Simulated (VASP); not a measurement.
A 71-atom supercell of GaN (wurtzite) holds Ga vacancy in charge state +0. It is relaxed twice with PBE, for total moments of 1 and 3 μB. The energies compared are single points at these PBE geometries, with the moment held and no further relaxation (forces of up to 0.5 eV/Å remain), from HSE06 screened hybrid, VASP's PBE PAW potentials (set 64) (plane waves; VASP). Settings: PREC = Normal, LREAL = Auto, ISYM = 0, EDIFF = 1E-5, 400 eV cut-off, 1×1×1 Γ-centred mesh, Gaussian smearing of 0.050 eV, potentials Ga N.

The supercell is sampled at Γ alone, which is coarse: total energies, pressure and levels can be off, energies of defects by several tenths of an eV.

Task: Which spin state lies lower, and by how much?

Result: The state with 3 μB lies lower, by 0.09 eV.

The cell is a supercell with a defect, built from GaN (wurtzite). The cell's shape comes from a PBE relaxation.
